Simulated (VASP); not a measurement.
Here is the system:

```xyz
2
Lattice="4.0450 -2.2471 -0.0232 4.0450 2.2471 -0.0232 2.8178 0.0000 3.6704" Properties=species:S:1:pos:R:3 pbc="T T T"
Bi     2.5873     0.0000     0.8596
Bi     8.3205     0.0000     2.7644
```

All values below come from LDA (Ceperley-Alder, Perdew-Zunger), VASP's LDA PAW potentials (set 64) (plane waves; VASP). Settings: 530 eV cut-off, 9×9×9 Γ-centred mesh, first-order Methfessel-Paxton smearing of 0.10 eV, potentials Bi_d.

Tensors are in the Cartesian frame of the cell as typed. Finite-difference elastic constants of metals are sensitive to mesh and smearing; shear constants can be off by tens of GPa.

Give the elastic stiffness tensor with the ions relaxed (GPa, in the frame of the cell).

|  | xx | yy | zz | yz | xz | xy |
|---|---|---|---|---|---|---|
| xx | 57.5 | 23.6 | 37.0 | 0.0 | -7.1 | 0.0 |
| yy | 23.6 | 86.2 | 38.2 | 0.0 | 9.3 | 0.0 |
| zz | 37.0 | 38.2 | 69.5 | 0.0 | -12.2 | 0.0 |
| yz | 0.0 | 0.0 | 0.0 | 33.6 | 0.0 | 6.6 |
| xz | -7.1 | 9.3 | -12.2 | 0.0 | 24.1 | 0.0 |
| xy | 0.0 | 0.0 | 0.0 | 6.6 | 0.0 | 11.7 |

What does the run give for the Hill bulk modulus, Hill shear modulus, Young's modulus, Poisson's ratio?

The Hill bulk modulus is 44.4 GPa and the Hill shear modulus comes out as 18.5 GPa. The Young's modulus comes out as 48.8 GPa and the Poisson's ratio is 0.317.

The compound is Bi in the a7 structure. It was relaxed first, which changed the volume by -5 %.
